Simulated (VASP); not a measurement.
# Al (an interface model) in VASP: single point with PBE

Aim: the single point of Al (an interface model) with PBE.

All numbers are computed with VASP 6.6.1; they aren't measurements. Logs are shortened: lines on timing, memory, paths and dates and some standing lists are left out, and cuts for length are marked.

**1. The cell of the first run**

The cell holds layers of an interface, 10 atoms: a = 2.857 Å, b = 6.999 Å, c = 10.380 Å, α = 90.00°, β = 90.00°, γ = 90.00°.

**2. Single point, PBE**

INCAR reads:

```
ALGO     = Normal         # electronic algorithm
EDIFF    = 1E-6           # SCF threshold, eV
ENCUT    = 400            # plane-wave cutoff, eV
GGA      = PE             # functional
GGA_COMPAT= F            
ISIF     = 2              # what is computed and relaxed
ISMEAR   = 1              # smearing method
LASPH    = T              # aspherical terms in the spheres
LCHARG   = F              # write CHGCAR
LREAL    = F              # projectors in reciprocal space
LWAVE    = F              # write WAVECAR
NBANDS   = 26             # bands
NELM     = 120            # most SCF steps
PREC     = Accurate       # precision mode
SIGMA    = 0.1            # smearing width, eV
```

KPOINTS reads:

```
k-points
0
Gamma
  12 6 6
```

POSCAR reads:

```
Al
1.0
    2.8572956448      0.0000000000      0.0000000000
    0.0000000000      6.9989162298      0.0000000000
    0.0000000000      0.0000000000     10.3804502704
Al
10
Direct
    0.0000000000      0.0000000000      0.0000000000
    0.5000000000      0.6666670000      0.1308100649
    0.0000000000      0.3333330000      0.2102700216
    0.5000000000      0.0000000000      0.2897299784
    0.0000000000      0.6666670000      0.3691899351
    0.5000000000      0.3333330000      0.4486498918
    0.0000000000      0.0000000000      0.5794598599
    0.0000000000      0.6666670000      0.7102699248
    0.5000000000      0.0000000000      0.7897298815
    0.0000000000      0.3333330000      0.8691898382
```

Potentials or basis: VASP PAW PBE potentials, release 64 (Al).

Launch:

```sh
cat potpaw_PBE.64/Al/POTCAR > POTCAR
mpirun -np 1 vasp_std > vasp.out
```

OUTCAR:

```text
EDIFF = 1E-6
   ENCUT = 400
   GGA = PE
   ISIF = 2
   ISMEAR = 1
   LASPH = T
   LREAL = F
   NELM = 120
   PREC = Accurate

 ion  position               nearest neighbor table
   1  0.000  0.000  0.000-   9 2.61   9 2.61  10 2.70   2 3.05   2 3.05   3 3.19   4 3.33   4 3.33

   2  0.500  0.667  0.131-   4 2.86   5 2.86   5 2.86   3 2.86   3 2.86   1 3.05   1 3.05
   3  0.000  0.333  0.210-   4 2.86   4 2.86   6 2.86   6 2.86   5 2.86   2 2.86   2 2.86   1 3.19

   4  0.500  0.000  0.290-   6 2.86   2 2.86   5 2.86   5 2.86   3 2.86   3 2.86   7 3.33   7 3.33
                             1 3.33   1 3.33
   5  0.000  0.667  0.369-   4 2.86   4 2.86   2 2.86   2 2.86   3 2.86   6 2.86   6 2.86   7 3.19

   6  0.500  0.333  0.449-   4 2.86   3 2.86   3 2.86   5 2.86   5 2.86   7 3.05   7 3.05
   7  0.000  0.000  0.579-   9 2.61   9 2.61   8 2.70   6 3.05   6 3.05   5 3.19   4 3.33   4 3.33

   8  0.000  0.667  0.710-   7 2.70   9 2.86   9 2.86  10 2.86
   9  0.500  0.000  0.790-   7 2.61   7 2.61   1 2.61   1 2.61   8 2.86  10 2.86   8 2.86  10 2.86

  10  0.000  0.333  0.869-   1 2.70   9 2.86   9 2.86   8 2.86

  LATTYP: Found a simple orthorhombic cell.
 ALAT       =     2.8572956448
 B/A-ratio  =     2.4494896923
 C/A-ratio  =     3.6329633195

  Lattice vectors:

 A1 = (   2.8572956448,   0.0000000000,   0.0000000000)
 A2 = (   0.0000000000,   6.9989162298,   0.0000000000)
 A3 = (   0.0000000000,   0.0000000000,  10.3804502704)

Analysis of symmetry for initial positions (statically):
=====================================================================
 Subroutine PRICEL returns:
 Original cell was already a primitive cell.

 Routine SETGRP: Setting up the symmetry group for a
 simple orthorhombic supercell.

 Subroutine GETGRP returns: Found  4 space group operations
 (whereof  2 operations were pure point group operations)
 out of a pool of  8 trial point group operations.

The static configuration has the point symmetry C_1h.
 The point group associated with its full space group is C_2h.

Analysis of symmetry for dynamics (positions and initial velocities):
=====================================================================
 Subroutine PRICEL returns:
 Original cell was already a primitive cell.

 Routine SETGRP: Setting up the symmetry group for a
 simple orthorhombic supercell.

 Subroutine GETGRP returns: Found  4 space group operations
 (whereof  2 operations were pure point group operations)
 out of a pool of  8 trial point group operations.

The dynamic configuration has the point symmetry C_1h.
 The point group associated with its full space group is C_2h.

 Subroutine INISYM returns: Found  4 space group operations
 (whereof  2 operations are pure point group operations),
 and found     1 'primitive' translations

----------------------------------------------------------------------------------------

                                     Primitive cell

  volume of cell :     207.5880

  direct lattice vectors                    reciprocal lattice vectors
     2.857295645  0.000000000  0.000000000     0.349981285  0.000000000  0.000000000
     0.000000000  6.998916230  0.000000000     0.000000000  0.142879264  0.000000000
     0.000000000  0.000000000 10.380450270     0.000000000  0.000000000  0.096334935

  length of vectors
     2.857295645  6.998916230 10.380450270     0.349981285  0.142879264  0.096334935

  position of ions in fractional coordinates (direct lattice)
     0.000000000  0.000000000  0.000000000
     0.500000000  0.666667000  0.130810065
     0.000000000  0.333333000  0.210270022
     0.500000000  0.000000000  0.289729978
     0.000000000  0.666667000  0.369189935
     0.500000000  0.333333000  0.448649892
     0.000000000  0.000000000  0.579459860
     0.000000000  0.666667000  0.710269925
     0.500000000  0.000000000  0.789729882
     0.000000000  0.333333000  0.869189838

  ion indices of the primitive-cell ions
   primitive index   ion index
                 1           1
                 2           2
                 3           3
                 4           4
                 5           5
                 6           6
                 7           7
                 8           8
                 9           9
                10          10

----------------------------------------------------------------------------------------

 KPOINTS: k-points

Automatic generation of k-mesh.
 Grid dimensions read from file:
 generate k-points for:   12    6    6

 Generating k-lattice:

  Cartesian coordinates                     Fractional coordinates (reciprocal lattice)
     0.029165107  0.000000000  0.000000000     0.083333333  0.000000000  0.000000000
     0.000000000  0.023813211  0.000000000     0.000000000  0.166666667  0.000000000
     0.000000000  0.000000000  0.016055822     0.000000000  0.000000000  0.166666667

  Length of vectors
     0.029165107  0.023813211  0.016055822

  Shift w.r.t. Gamma in fractional coordinates (k-lattice)
     0.000000000  0.000000000  0.000000000

 Subroutine IBZKPT returns following result:
 ===========================================

 Found    140 irreducible k-points:

 Following reciprocal coordinates:
            Coordinates               Weight
  0.000000  0.000000  0.000000      1.000000
  0.083333  0.000000  0.000000      2.000000
  0.166667  0.000000  0.000000      2.000000
  0.250000  0.000000  0.000000      2.000000
  0.333333  0.000000  0.000000      2.000000
  0.416667  0.000000  0.000000      2.000000
[... 16 lines left out ...]
  0.083333  0.500000  0.000000      2.000000
  0.166667  0.500000  0.000000      2.000000
 [... further k-points ...]
   k-points           NKPTS =    140   k-points in BZ     NKDIM =    140   number of bands    NBANDS=     26
   number of dos      NEDOS =    301   number of ions     NIONS =     10
   total plane-waves  NPLWV =  67200
   dimension x,y,z NGX =    20 NGY =   48 NGZ =   70
   dimension x,y,z NGXF=    40 NGYF=   96 NGZF=  140
   ions per type =              10
   NGX,Y,Z   is equivalent  to a cutoff of  11.64, 11.40, 11.21 a.u.
   NGXF,Y,Z  is equivalent  to a cutoff of  23.27, 22.80, 22.42 a.u.
 SYSTEM =  unknown system
   PREC   = accura    normal or accurate (medium, high low for compatibility)
   ISTART =      0    job   : 0-new  1-cont  2-samecut
   ICHARG =      2    charge: 1-file 2-atom 10-const
   ISPIN  =      1    spin polarized calculation?
   LNONCOLLINEAR =      F non collinear calculations
   LSORBIT =      F    spin-orbit coupling
   LASPH  =      T    aspherical Exc in radial PAW
   ENCUT  =  400.0 eV  29.40 Ry    5.42 a.u.   4.66 11.41 16.93*2*pi/ulx,y,z
   NELM   =    120;   NELMIN=  2; NELMDL= -5     # of ELM steps
   EDIFF  = 0.1E-05   stopping-criterion for ELM
   LREAL  =      F    real-space projection
   EDIFFG = 0.1E-04   stopping-criterion for IOM
   NSW    =      0    number of steps for IOM
   IBRION =     -1    ionic relax: 0-MD 1-quasi-New 2-CG
   NFREE  =      0    steps in history (QN), initial steepest desc. (CG)
   ISIF   =      2    stress and relaxation
   ISYM   =      2    0-nonsym 1-usesym 2-fastsym
   POTIM  = 0.5000    time-step for ionic-motion
   TEBEG  =    0.0;   TEEND  =   0.0 temperature during run
   PSTRESS=    0.0 pullay stress
   NELECT =      30.0000    total number of electrons
   NUPDOWN=      -1.0000    fix difference up-down
   EMIN   =  10.00;   EMAX   =-10.00  energy-range for DOS
   EFERMI =   0.00;   METHOD = LEGACY
   ISMEAR =     1;   SIGMA  =   0.10  broadening in eV -4-tet -1-fermi 0-gaus
   EFERMI_NEDOS =   21; number of points for ismear=-14 and -15
   IALGO  =     38    algorithm
   IMIX   =      4    mixing-type and parameters
     AMIX     =   0.40;   BMIX     =  1.00
     AMIX_MAG =   1.60;   BMIX_MAG =  1.00
  volume/ion in A,a.u.               =      20.76       140.09
  Fermi-wavevector in a.u.,A,eV,Ry     =   0.859108  1.623479 10.042010  0.738067
  Thomas-Fermi vector in A             =   1.976414
   LORBIT       =      0    0 simple, 1 ext, 2 COOP (PROOUT), +10 PAW based schemes
   GGA     = PE    functional components
   LHFCALC =     F    Hartree Fock is set to
   AEXX    =    0.0000 exact exchange contribution
   IVDW    =     0    specifies the selected vdW correction
   LEPSILON=     F    determine dielectric tensor
   LRPA    =     F    only Hartree local field effects (RPA)
 non-spin polarized calculation
 Methfessel and Paxton  Order N= 1 SIGMA  =   0.10
  energy-cutoff  :      400.00
  volume of cell :      207.59
 maximum number of plane-waves:      3805
   NGX =  9   NGY = 23   NGZ = 33

 number of electron      30.0000000 magnetization

 Free energy of the ion-electron system (eV)
  ---------------------------------------------------
  ext. energy  EPLUGINS =         0.00000000
  ---------------------------------------------------
  free energy    TOTEN  =       -34.64505915 eV

  energy without entropy =      -34.64326799  energy(sigma->0) =      -34.64446210

 E-fermi :   5.6218     XC(G=0):  -9.2570

 val. band max:        5.6189261430   @ k =   0.2500   0.3333   0.0000
 cond. band min:       5.6231576012   @ k =   0.5000   0.5000   0.0000
 fundamental gap:      0.0042314583
 Fermi energy:         5.6218336755

 k-point     1 :       0.0000    0.0000    0.0000
  band No.  band energies     occupation
      1      -4.4475      2.00000
      2      -3.6556      2.00000
      3      -2.4871      2.00000
      4      -1.4561      2.00000
      5      -1.1514      2.00000
      6      -0.3059      2.00000
[... 18 lines left out ...]
     25      10.9197      0.00000
     26      11.4546      0.00000

 k-point     2 :       0.0833    0.0000    0.0000
  band No.  band energies     occupation
      1      -4.3221      2.00000
      2      -3.5313      2.00000
      3      -2.3631      2.00000
      4      -1.3335      2.00000
      5      -1.0285      2.00000
      6      -0.1837      2.00000
[... 630 lines left out ...]
 k-point    24 :       0.1667    0.5000    0.0000
  band No.  band energies     occupation
      1      -3.4964      2.00000
      2      -3.1904      2.00000
      3      -2.4712      2.00000
      4      -1.8272      2.00000
      5      -0.8002      2.00000
      6      -0.5639      2.00000
[... 18 lines left out ...]
     25       9.3572      0.00000
     26       9.6185      0.00000

 [... further k-points ...]

------------------------ aborting loop because EDIFF is reached ----------------------------------------

  FORCE on cell =-STRESS in cart. coord.  units (eV):
  Direction    XX          YY          ZZ          XY          YZ          ZX
  --------------------------------------------------------------------------------------
  -------------------------------------------------------------------------------------
  Total       -3.7435931     -6.5532792     -2.9038782      0.0000000     -0.9138772      0.0000000
  in kB      -28.8932941    -50.5786332    -22.4123198      0.0000000     -7.0533630      0.0000000
  external PRESSURE =     -33.9614157 kB  Pullay stress =       0.0000000 kB

 VOLUME and BASIS-vectors are now :
 -----------------------------------------------------------------------------
  energy-cutoff  :      400.00
  volume of cell :      207.59
      direct lattice vectors                 reciprocal lattice vectors
     2.857295645  0.000000000  0.000000000     0.349981285  0.000000000  0.000000000
     0.000000000  6.998916230  0.000000000     0.000000000  0.142879264  0.000000000
     0.000000000  0.000000000 10.380450270     0.000000000  0.000000000  0.096334935

 POSITION                                       TOTAL-FORCE (eV/Angst)
 -----------------------------------------------------------------------------------
      0.00000      0.00000      0.00000         0.000000     -0.478963      1.653584
      1.42865      4.66595      1.35787         0.000000      0.122834     -0.498238
      0.00000      2.33297      2.18270         0.000000     -0.191549     -0.646577
      1.42865      0.00000      3.00753         0.000000      0.000000      0.000000
      0.00000      4.66595      3.83236         0.000000      0.191549      0.646577
      1.42865      2.33297      4.65719         0.000000     -0.122834      0.498238
      0.00000      0.00000      6.01505         0.000000      0.478963     -1.653584
      0.00000      4.66595      7.37292         0.000000     -0.571824      0.068082
      1.42865      0.00000      8.19775         0.000000      0.000000      0.000000
      0.00000      2.33297      9.02258         0.000000      0.571824     -0.068082
 -----------------------------------------------------------------------------------
    total drift:                               -0.000000     -0.000006     -0.000006

  FREE ENERGIE OF THE ION-ELECTRON SYSTEM (eV)
  ---------------------------------------------------
  free  energy   TOTEN  =       -34.6450591513 eV

  energy  without entropy=      -34.6432679914  energy(sigma->0) =      -34.64446210
```

Wall time 15 min (1 thread of Oxide Virtual Turin-like, shared host); peak memory 0.44 GiB.

What came out:

```yaml
Free_energy: -34.6451 eV
Pressure: -3.4 GPa
Largest_force: 1.722 eV/Å
Band_gap_on_the_k_mesh: zero (bands 15 and 16 overlap by 2.56 eV)
```

Forces on the atoms (eV/Å):
```
Al   0.000 -0.479  1.654
Al   0.000  0.123 -0.498
Al   0.000 -0.192 -0.647
Al   0.000  0.000  0.000
Al   0.000  0.192  0.647
Al   0.000 -0.123  0.498
Al   0.000  0.479 -1.654
Al   0.000 -0.572  0.068
Al   0.000  0.000  0.000
Al   0.000  0.572 -0.068
```
